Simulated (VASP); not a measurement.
Computed with PBE GGA, VASP's PBE PAW potentials (set 64) (plane waves; VASP 6.6.1).

Input for VASP

**INCAR**
```
ALGO  =  Fast
EDIFF  =  1E-5
EDIFFG  =  -0.03
ENCUT  =  400
GGA  =  PE
IBRION  =  2
ISIF  =  2
ISMEAR  =  0
ISPIN  =  2
ISYM  =  0
LASPH  =  .TRUE.
LCHARG  =  .FALSE.
LMAXMIX  =  4
LORBIT  =  10
LREAL  =  Auto
LWAVE  =  .FALSE.
MAGMOM  =  65*0.0154
NELECT  =  263.0
NELM  =  100
NELMIN  =  4
NSW  =  120
NUPDOWN  =  1
PREC  =  Normal
SIGMA  =  0.05
SYSTEM  =  Ga32As33
```

File KPOINTS:
```
Automatic mesh
0
Gamma
1 1 1
0 0 0
```

### POSCAR
```
Ga32As33
1
   11.5222104212     0.0000000000     0.0000000000
    0.0000000000    11.5222104212    -0.0000000000
   -0.0000000000    -0.0000000000    11.5222104212
Ga As
32 33
Direct
  0.4992645904   0.9981758678   0.9981100177
  0.7524434466   0.2498560185   0.9982569697
  0.7524097768   0.9985124502   0.2504626523
  0.9995078864   0.9991219584   0.9997311841
  0.2472795525   0.2478080277   0.9987942785
  0.5017232759   0.5015940197   0.9996005984
  0.7499136128   0.7507959647   0.0000881970
  0.2485938811   0.9955776214   0.2489790083
  0.5033239714   0.2376943113   0.2428716992
  0.7480660166   0.5017295694   0.2484955917
  0.5020359669   0.9949455283   0.5019606326
  0.7485756636   0.2482132061   0.5023759161
  0.7497112874   0.9995571914   0.7503659462
  0.9973320582   0.5004691596   0.9980384102
  0.2506632668   0.7515116399   0.9979353208
  0.0017406456   0.2479697255   0.2479298705
  0.2465537936   0.5128742842   0.2431461132
  0.5016882702   0.7546756864   0.2487578225
  0.9974410098   0.9985136151   0.5001468656
  0.2463750604   0.2371335018   0.5061945692
  0.5039578739   0.5136439512   0.5066842698
  0.7529364316   0.7512080882   0.5002998610
  0.2507000177   0.9984532677   0.7525464041
  0.5023130557   0.2485340824   0.7512864544
  0.7524427166   0.5005545581   0.7524534247
  0.9973581207   0.7513158048   0.2501887236
  0.0017520085   0.5017848432   0.5021537855
  0.2478980381   0.7550114283   0.5015926360
  0.9978250727   0.2498708845   0.7522203449
  0.2482526470   0.5014504763   0.7508917646
  0.4995646722   0.7512358339   0.7528012821
  0.9998794866   0.7510469992   0.7506594378
  0.6299327930   0.1194272767   0.1197138917
  0.8749764324   0.3749983554   0.1260816808
  0.8750052461   0.1268024697   0.3750416073
  0.1248428757   0.1225638214   0.1243607780
  0.3740785633   0.3749415888   0.1234500608
  0.6247413560   0.6267598014   0.1243913788
  0.8749977224   0.8750179616   0.1244238265
  0.3756977121   0.1142944736   0.3756302479
  0.6208014280   0.3742173181   0.3748312001
  0.8749201856   0.6231313558   0.3754717676
  0.6245995446   0.1231351939   0.6257552139
  0.8750172908   0.3752319861   0.6246312302
  0.8750586674   0.1236382532   0.8751662117
  0.1200690278   0.6308358132   0.1196853034
  0.3748264867   0.8748765898   0.1231762805
  0.1288142581   0.3758708531   0.3742294197
  0.3748607819   0.6353520268   0.3754068697
  0.6283987130   0.8746578949   0.3754898170
  0.1198753048   0.1195395901   0.6303123422
  0.3752560695   0.3747232922   0.6271047645
  0.6299723169   0.6304687004   0.6304880512
  0.8749482862   0.8750807074   0.6261177881
  0.3751310938   0.1256832816   0.8750507224
  0.6260380572   0.3752998132   0.8752210003
  0.8750087803   0.6265288935   0.8752725530
  0.1216268757   0.8750417590   0.3749893880
  0.1250411713   0.6269965278   0.6258876855
  0.3751766790   0.8748286884   0.6278669344
  0.1238313999   0.3750267343   0.8751406978
  0.3751997816   0.6243273481   0.8752030233
  0.6252418481   0.8749411000   0.8752206028
  0.1245458133   0.8751411008   0.8753346503
  0.3748892631   0.3745578646   0.3758399581
```

POTCAR, in this order: Ga As (PBE.64 set). Program: vasp_gam.

The run wrote:

File OUTCAR:
```
 ion  position               nearest neighbor table
   1  0.499  0.998  0.998-  63 2.48  47 2.48  33 2.49  55 2.49
   2  0.752  0.250  0.998-  45 2.47  33 2.49  56 2.49  34 2.50
   3  0.752  0.999  0.250-  39 2.48  50 2.48  33 2.49  35 2.50
   4  1.000  0.999  1.000-  39 2.48  36 2.48  64 2.48  45 2.48
   5  0.247  0.248  0.999-  36 2.48  55 2.49  61 2.49  37 2.52
   6  0.502  0.502  1.000-  38 2.48  62 2.49  56 2.49  37 2.52
   7  0.750  0.751  0.000-  38 2.48  39 2.49  63 2.49  57 2.49
   8  0.249  0.996  0.249-  40 2.48  47 2.48  58 2.49  36 2.50
   9  0.503  0.238  0.243-  33 2.45  40 2.55  37 2.57  41 2.57  65 2.65
  10  0.748  0.502  0.248-  38 2.48  42 2.50  34 2.50  41 2.54
  11  0.502  0.995  0.502-  40 2.48  60 2.48  50 2.48  43 2.49
  12  0.749  0.248  0.502-  43 2.48  35 2.50  44 2.50  41 2.54
  13  0.750  1.000  0.750-  43 2.48  63 2.49  54 2.49  45 2.49
  14  0.997  0.500  0.998-  57 2.47  61 2.49  46 2.49  34 2.50
  15  0.251  0.752  0.998-  64 2.48  47 2.48  46 2.48  62 2.49
  16  0.002  0.248  0.248-  36 2.48  35 2.50  34 2.50  48 2.54
  17  0.247  0.513  0.243-  46 2.45  49 2.55  37 2.57  48 2.57  65 2.66
  18  0.502  0.755  0.249-  47 2.48  49 2.48  50 2.48  38 2.50
  19  0.997  0.999  0.500-  54 2.47  58 2.48  51 2.49  35 2.50
  20  0.246  0.237  0.506-  51 2.45  40 2.55  52 2.58  48 2.59  65 2.64
  21  0.504  0.514  0.507-  53 2.44  49 2.54  52 2.59  41 2.59  65 2.66
  22  0.753  0.751  0.500-  54 2.47  50 2.48  53 2.49  42 2.49
  23  0.251  0.998  0.753-  64 2.48  60 2.48  55 2.49  51 2.49
  24  0.502  0.249  0.751-  43 2.48  55 2.49  56 2.49  52 2.51
...
```

File OSZICAR:
```
...
   5 F= -.25494407E+03 E0= -.25493259E+03  d E =-.859103E-02  mag=     1.0000
       N       E                     dE             d eps       ncg     rms          rms(c)
DAV:   1    -0.254946482917E+03   -0.24077E-02   -0.14486E+00   680   0.212E+00    0.376E-01
RMM:   2    -0.254952531427E+03   -0.60485E-02   -0.79489E-02   672   0.472E-01    0.131E-01
RMM:   3    -0.254954006871E+03   -0.14754E-02   -0.14385E-02   707   0.197E-01    0.952E-02
RMM:   4    -0.254954067532E+03   -0.60661E-04   -0.16081E-03   696   0.716E-02    0.585E-02
RMM:   5    -0.254954063186E+03    0.43459E-05   -0.46403E-04   680   0.389E-02    0.209E-02
RMM:   6    -0.254954072674E+03   -0.94885E-05   -0.90026E-05   590   0.173E-02
   6 F= -.25495407E+03 E0= -.25494507E+03  d E =-.185897E-01  mag=     1.0000
       N       E                     dE             d eps       ncg     rms          rms(c)
DAV:   1    -0.254962817610E+03   -0.87544E-02   -0.38783E-01   712   0.113E+00    0.188E-01
RMM:   2    -0.254964291928E+03   -0.14743E-02   -0.18960E-02   672   0.243E-01    0.681E-02
RMM:   3    -0.254964651757E+03   -0.35983E-03   -0.33759E-03   706   0.101E-01    0.462E-02
RMM:   4    -0.254964682337E+03   -0.30580E-04   -0.45257E-04   694   0.384E-02    0.269E-02
RMM:   5    -0.254964685799E+03   -0.34624E-05   -0.10345E-04   664   0.195E-02    0.951E-03
RMM:   6    -0.254964688348E+03   -0.25492E-05   -0.21966E-05   434   0.883E-03
   7 F= -.25496469E+03 E0= -.25495692E+03  d E =-.106157E-01  mag=     1.0000
       N       E                     dE             d eps       ncg     rms          rms(c)
DAV:   1    -0.254967214326E+03   -0.25285E-02   -0.70368E-01   680   0.152E+00    0.251E-01
RMM:   2    -0.254969904101E+03   -0.26898E-02   -0.34267E-02   672   0.327E-01    0.907E-02
RMM:   3    -0.254970550178E+03   -0.64608E-03   -0.60745E-03   703   0.136E-01    0.619E-02
RMM:   4    -0.254970603363E+03   -0.53185E-04   -0.81874E-04   696   0.518E-02    0.349E-02
RMM:   5    -0.254970610305E+03   -0.69422E-05   -0.18156E-04   673   0.259E-02    0.120E-02
RMM:   6    -0.254970614771E+03   -0.44656E-05   -0.39986E-05   476   0.117E-02
   8 F= -.25497061E+03 E0= -.25496405E+03  d E =-.165421E-01  mag=     1.0000
       N       E                     dE             d eps       ncg     rms          rms(c)
DAV:   1    -0.254976215443E+03   -0.56051E-02   -0.49771E-01   712   0.129E+00    0.204E-01
RMM:   2    -0.254978097852E+03   -0.18824E-02   -0.23105E-02   672   0.274E-01    0.754E-02
RMM:   3    -0.254978530892E+03   -0.43304E-03   -0.40783E-03   700   0.114E-01    0.490E-02
RMM:   4    -0.254978565711E+03   -0.34820E-04   -0.53493E-04   687   0.437E-02    0.239E-02
RMM:   5    -0.254978574831E+03   -0.91200E-05   -0.12254E-04   672   0.212E-02    0.869E-03
RMM:   6    -0.254978577521E+03   -0.26899E-05   -0.27270E-05   453   0.935E-03
   9 F= -.25497858E+03 E0= -.25497271E+03  d E =-.796275E-02  mag=     1.0000
       N       E                     dE             d eps       ncg     rms          rms(c)
DAV:   1    -0.254977139293E+03    0.14355E-02   -0.77934E-01   696   0.161E+00    0.255E-01
RMM:   2    -0.254980100197E+03   -0.29609E-02   -0.36290E-02   672   0.344E-01    0.944E-02
RMM:   3    -0.254980776680E+03   -0.67648E-03   -0.64067E-03   700   0.143E-01    0.610E-02
RMM:   4    -0.254980828593E+03   -0.51913E-04   -0.82541E-04   681   0.548E-02    0.290E-02
RMM:   5    -0.254980844793E+03   -0.16200E-04   -0.20483E-04   686   0.270E-02    0.109E-02
RMM:   6    -0.254980849011E+03   -0.42179E-05   -0.43456E-05   491   0.115E-02
  10 F= -.25498085E+03 E0= -.25497569E+03  d E =-.102342E-01  mag=     1.0000
       N       E                     dE             d eps       ncg     rms          rms(c)
DAV:   1    -0.254980878108E+03   -0.33315E-04   -0.72894E-02   688   0.493E-01    0.772E-02
RMM:   2    -0.254981143218E+03   -0.26511E-03   -0.32868E-03   672   0.103E-01    0.286E-02
RMM:   3    -0.254981203453E+03   -0.60235E-04   -0.57454E-04   699   0.428E-02    0.182E-02
RMM:   4    -0.254981207987E+03   -0.45335E-05   -0.74413E-05   556   0.164E-02
  11 F= -.25498121E+03 E0= -.25497585E+03  d E =-.105932E-01  mag=     1.0000
       N       E                     dE             d eps       ncg     rms          rms(c)
DAV:   1    -0.254982396046E+03   -0.11926E-02   -0.22026E-01   672   0.856E-01    0.149E-01
RMM:   2    -0.254983476495E+03   -0.10804E-02   -0.13039E-02   672   0.201E-01    0.482E-02
RMM:   3    -0.254983694389E+03   -0.21789E-03   -0.21429E-03   694   0.817E-02    0.314E-02
RMM:   4    -0.254983704688E+03   -0.10298E-04   -0.28513E-04   685   0.317E-02    0.142E-02
RMM:   5    -0.254983708786E+03   -0.40979E-05   -0.63910E-05   534   0.150E-02
  12 F= -.25498371E+03 E0= -.25497859E+03  d E =-.250080E-02  mag=     1.0000
       N       E                     dE             d eps       ncg     rms          rms(c)
DAV:   1    -0.254983712826E+03   -0.81383E-05   -0.23159E-04   768   0.279E-02    0.598E-03
RMM:   2    -0.254983714506E+03   -0.16802E-05   -0.17665E-05   408   0.748E-03    0.319E-03
RMM:   3    -0.254983714856E+03   -0.34974E-06   -0.26424E-06   301   0.313E-03    0.209E-03
RMM:   4    -0.254983714881E+03   -0.25026E-07   -0.22990E-07   141   0.160E-03
  13 F= -.25498371E+03 E0= -.25497861E+03  d E =-.250689E-02  mag=     1.0000
       N       E                     dE             d eps       ncg     rms          rms(c)
DAV:   1    -0.254984610020E+03   -0.89516E-03   -0.63596E-02   672   0.461E-01    0.790E-02
RMM:   2    -0.254984906215E+03   -0.29619E-03   -0.35975E-03   672   0.105E-01    0.268E-02
RMM:   3    -0.254984967942E+03   -0.61727E-04   -0.61558E-04   701   0.435E-02    0.175E-02
RMM:   4    -0.254984970775E+03   -0.28327E-05   -0.80226E-05   568   0.167E-02
  14 F= -.25498497E+03 E0= -.25498000E+03  d E =-.125589E-02  mag=     1.0000
       N       E                     dE             d eps       ncg     rms          rms(c)
DAV:   1    -0.254985048737E+03   -0.80795E-04   -0.28015E-02   720   0.306E-01    0.524E-02
RMM:   2    -0.254985183155E+03   -0.13442E-03   -0.16147E-03   672   0.709E-02    0.186E-02
RMM:   3    -0.254985213032E+03   -0.29877E-04   -0.28910E-04   706   0.296E-02    0.126E-02
RMM:   4    -0.254985214615E+03   -0.15832E-05   -0.36710E-05   469   0.113E-02
  15 F= -.25498521E+03 E0= -.25498034E+03  d E =-.149973E-02  mag=     1.0000
       N       E                     dE             d eps       ncg     rms          rms(c)
DAV:   1    -0.254985628575E+03   -0.41554E-03   -0.66228E-02   672   0.472E-01    0.799E-02
RMM:   2    -0.254985897351E+03   -0.26878E-03   -0.33205E-03   672   0.104E-01    0.297E-02
RMM:   3    -0.254985956031E+03   -0.58680E-04   -0.59108E-04   705   0.431E-02    0.186E-02
RMM:   4    -0.254985959387E+03   -0.33558E-05   -0.78137E-05   570   0.165E-02
  16 F= -.25498596E+03 E0= -.25498114E+03  d E =-.744772E-03  mag=     1.0000
       N       E                     dE             d eps       ncg     rms          rms(c)
DAV:   1    -0.254985965126E+03   -0.90945E-05   -0.39092E-04   784   0.365E-02    0.669E-03
RMM:   2    -0.254985966764E+03   -0.16380E-05   -0.20041E-05   400   0.817E-03    0.378E-03
RMM:   3    -0.254985967026E+03   -0.26224E-06   -0.28546E-06   324   0.327E-03    0.255E-03
RMM:   4    -0.254985966970E+03    0.55981E-07   -0.26081E-07   143   0.157E-03
  17 F= -.25498597E+03 E0= -.25498116E+03  d E =-.752355E-03  mag=     1.0000
       N       E                     dE             d eps       ncg     rms          rms(c)
DAV:   1    -0.254986192877E+03   -0.22585E-03   -0.79364E-02   672   0.509E-01    0.834E-02
RMM:   2    -0.254986526483E+03   -0.33361E-03   -0.41132E-03   672   0.113E-01    0.291E-02
RMM:   3    -0.254986601470E+03   -0.74986E-04   -0.73900E-04   704   0.475E-02    0.192E-02
RMM:   4    -0.254986606032E+03   -0.45619E-05   -0.98597E-05   618   0.184E-02
  18 F= -.25498661E+03 E0= -.25498181E+03  d E =-.639062E-03  mag=     1.0000
```

### OUTCAR
```
------------------------ aborting loop because EDIFF is reached ----------------------------------------
  FORCE on cell =-STRESS in cart. coord.  units (eV):
  Direction    XX          YY          ZZ          XY          YZ          ZX
  --------------------------------------------------------------------------------------
  Total       37.7128081     50.0572089     42.5565165     -0.0274428      0.0495046      0.0098467
  in kB       39.4995408     52.4287865     44.5727313     -0.0287430      0.0518499      0.0103132
  external PRESSURE =      45.5003529 kB  Pullay stress =       0.0000000 kB
  volume of cell :     1529.70
      direct lattice vectors                 reciprocal lattice vectors
    11.522210421  0.000000000  0.000000000     0.086788903  0.000000000  0.000000000
     0.000000000 11.522210421  0.000000000     0.000000000  0.086788903  0.000000000
     0.000000000  0.000000000 11.522210421     0.000000000  0.000000000  0.086788903
  FREE ENERGIE OF THE ION-ELECTRON SYSTEM (eV)
  ---------------------------------------------------
  free  energy   TOTEN  =      -254.9866060317 eV

  energy  without entropy=     -254.9770060659  energy(sigma->0) =     -254.98180605

 total charge

# of ion       s       p       d       tot
------------------------------------------
    1        1.095   1.150   0.129   2.375
    2        1.092   1.143   0.127   2.362
    3        1.093   1.147   0.128   2.368
    4        1.091   1.144   0.128   2.363
    5        1.101   1.133   0.125   2.359
    6        1.101   1.134   0.125   2.360
    7        1.091   1.143   0.128   2.362
    8        1.104   1.154   0.128   2.386
    9        1.107   1.087   0.142   2.335
   10        1.098   1.119   0.123   2.340
   11        1.105   1.153   0.128   2.386
   12        1.098   1.119   0.123   2.340
   13        1.091   1.144   0.128   2.363
   14        1.092   1.143   0.127   2.361
   15        1.095   1.150   0.129   2.375
   16        1.098   1.119   0.123   2.340
   17        1.106   1.087   0.142   2.335
   18        1.105   1.154   0.128   2.387
   19        1.094   1.147   0.128   2.369
   20        1.107   1.086   0.142   2.335
   21        1.106   1.086   0.142   2.335
   22        1.094   1.147   0.128   2.369
   23        1.095   1.150   0.129   2.375
   24        1.101   1.133   0.125   2.359
   25        1.092   1.143   0.127   2.362
   26        1.094   1.147   0.128   2.368
   27        1.098   1.120   0.123   2.341
   28        1.105   1.154   0.128   2.387
   29        1.092   1.143   0.127   2.362
   30        1.101   1.132   0.125   2.358
   31        1.095   1.150   0.129   2.375
   32        1.091   1.144   0.128   2.363
   33        1.229   1.585   0.025   2.840
   34        1.228   1.575   0.024   2.828
   35        1.233   1.575   0.024   2.832
   36        1.214   1.594   0.025   2.833
   37        1.252   1.526   0.027   2.806
   38        1.214   1.595   0.025   2.834
   39        1.221   1.594   0.025   2.840
   40        1.258   1.549   0.028   2.834
   41        1.233   1.533   0.028   2.793
   42        1.233   1.574   0.024   2.832
   43        1.214   1.594   0.025   2.833
   44        1.228   1.575   0.024   2.827
   45        1.221   1.593   0.025   2.838
   46        1.229   1.585   0.025   2.839
   47        1.224   1.592   0.026   2.842
   48        1.233   1.533   0.028   2.793
   49        1.257   1.550   0.028   2.835
   50        1.217   1.594   0.026   2.837
   51        1.229   1.585   0.025   2.839
   52        1.252   1.526   0.027   2.805
   53        1.229   1.585   0.025   2.840
   54        1.221   1.594   0.025   2.840
   55        1.230   1.582   0.025   2.838
   56        1.218   1.585   0.025   2.829
   57        1.221   1.592   0.025   2.838
   58        1.217   1.594   0.026   2.837
   59        1.214   1.594   0.025   2.833
   60        1.224   1.592   0.026   2.842
   61        1.218   1.585   0.025   2.829
   62        1.230   1.582   0.025   2.838
   63        1.217   1.597   0.025   2.839
   64        1.217   1.597   0.025   2.839
   65        1.346   1.323   0.063   2.731
--------------------------------------------------
tot         75.751  88.135   5.004 168.889

 magnetization (x)

# of ion       s       p       d       tot
------------------------------------------
    1        0.005   0.001   0.001   0.007
    2        0.006   0.001   0.001   0.008
    3        0.002   0.001   0.000   0.004
    4        0.004   0.001   0.000   0.006
    5        0.014   0.015   0.001   0.030
    6        0.014   0.015   0.001   0.030
    7        0.004   0.001   0.000   0.006
    8        0.004   0.002   0.000   0.006
    9        0.002  -0.001   0.003   0.005
   10        0.006   0.004   0.000   0.010
   11        0.004   0.002   0.000   0.006
   12        0.006   0.004   0.000   0.010
   13        0.004   0.001   0.000   0.006
   14        0.005   0.001   0.001   0.008
   15        0.005   0.001   0.001   0.007
   16        0.006   0.004   0.000   0.010
...
```
(Selected blocks of OUTCAR.)

CONTCAR:
```
Ga32As33
   1.00000000000000
    11.5222104212000005    0.0000000000000000    0.0000000000000000
     0.0000000000000000   11.5222104212000005    0.0000000000000000
     0.0000000000000000    0.0000000000000000   11.5222104212000005
  Ga              As
    32    33
Direct
     0.4985539649171161    0.0007484232725680    0.9966516324788462
     0.7532238460748577    0.2496761140941297    0.9990900434455573
     0.7546740089498420    0.0017004608035168    0.2506280134738232
     0.0005370238873208    0.9986467328072242    0.0003292410547646
     0.2467833628976259    0.2499188877474036    0.9996455601207423
     0.5030277701704073    0.5001266877982260    0.9996362285691057
     0.7494155305500954    0.7513915223040868    0.0004207912294840
     0.2460032008420950    0.9903959493936709    0.2475280379466661
     0.4987870797398278    0.2331550935586812    0.2456159127249894
     0.7455691061316153    0.5001141797142753    0.2481836324239531
     0.5038523937263225    0.9900916365877860    0.5030339492891621
     0.7457468976502483    0.2497716086249085    0.5021865980303549
     0.7494653430207328    0.9985209090298405    0.7502545266881671
     0.9967824185298170    0.5003690219382689    0.9989820034771335
     0.2514088469295211    0.7492460305607032    0.9966237386874212
     0.0042335379912463    0.2501182283464469    0.2482780914485073
     0.2511248693170705    0.5167333573423539    0.2456641293057211
     0.5037225081393198    0.7596190069760700    0.2475056746954283
     0.9952474241250880    0.0017011500167454    0.4995780011787521
     0.2510489875895628    0.2330224252428559    0.5045219399169170
     0.4990532227812711    0.5168799953398814    0.5043907065426789
     0.7547848717417323    0.7483204161204684    0.4995505075518762
     0.2512178998464331    0.0008162958343639    0.7537406378112264
     0.5030342967783352    0.2498613960192894    0.7507339339212888
     0.7531098523546347    0.5003428477460172    0.7513797615471510
     0.9953094056317956    0.7483346124127491    0.2508034420731217
     0.0043539696057242    0.5000755324975521    0.5022331610633496
     0.2462176299231999    0.7597166442756970    0.5029550685781274
     0.9967776256504230    0.2496566832923208    0.7515375398813260
     0.2469614894475092    0.5001965637852342    0.7505577029652490
     0.4988143108285918    0.7491997371642777    0.7537188586261511
     0.0004399881305034    0.7514777282564643    0.7503100595445720
     0.6291017312764964    0.1203687517006331    0.1205443221962983
     0.8749645930714550    0.3750680159315768    0.1269256473380916
     0.8748723636827535    0.1316925506318948    0.3751883647959286
     0.1258762482265069    0.1228462603371139    0.1250538897917467
     0.3749364031298085    0.3750109231461634    0.1234230532825249
     0.6238085338067968    0.6272484680710783    0.1249654579845001
     0.8750199890738568    0.8749859020512095    0.1247703227215858
     0.3750790032203060    0.1046025540244413    0.3752375583652733
     0.6180344116450446    0.3748611862301298    0.3751307525650538
     0.8750261625442798    0.6180996919212890    0.3752604888176268
     0.6239064606066898    0.1225922425655937    0.6255079034130240
     0.8749771535092488    0.3749784263101473    0.6235397466290989
     0.8749728262190957    0.1225324534800852    0.8752189073574417
     0.1208301066869922    0.6297124575860277    0.1205682744743712
     0.3749063699734663    0.8750889342132203    0.1198086756781277
     0.1319742097627645    0.3751631801774354    0.3752593511459694
     0.3748812253899880    0.6452292971944454    0.3751303813466715
     0.6333793855396849    0.8748644198319915    0.3750890961150491
     0.1207290026928878    0.1203677862329561    0.6297777109335864
     0.3750534889900154    0.3749652911576468    0.6267930673715315
     0.6291401374561639    0.6296713600570818    0.6297004001344211
     0.8749494675338020    0.8750252082580499    0.6255427449083930
     0.3749061606219271    0.1290075411469713    0.8752621864462029
     0.6280060335653924    0.3749957710808062    0.8752251705528777
     0.8748966812201477    0.6274724530723574    0.8751928177187633
     0.1165714170681116    0.8749489646007126    0.3752038292447973
     0.1259717787811076    0.6274463352394276    0.6255269409095486
     0.3749366832142129    0.8749578666348428    0.6307985012666261
     0.1219894092191649    0.3750890883228704    0.8751046051985374
     0.3750279775770517    0.6210556462652340    0.8752246029689436
     0.6245875479969203    0.8750137636524626    0.8752562882878943
     0.1253577208407004    0.8750124332279462    0.8752314906119991
     0.3749916318572725    0.3748568968420962    0.3752753229358699
```

The cell is charged, with a uniform compensating background. The supercell is sampled at Γ alone, which is coarse: total energies, pressure and levels can be off, energies of defects by several tenths of an eV.

The cell is a supercell with a defect, built from GaAs (zinc blende): As_i, charge -2. The added As (atom 65) sits at the tetrahedral site among four Ga; split interstitials, which may lie lower, weren't tried in this run. The odd electron is spread over the cell, with only 0.087 of the 1 μB on the added As, so this isn't a charge state of -2 localised on the defect.
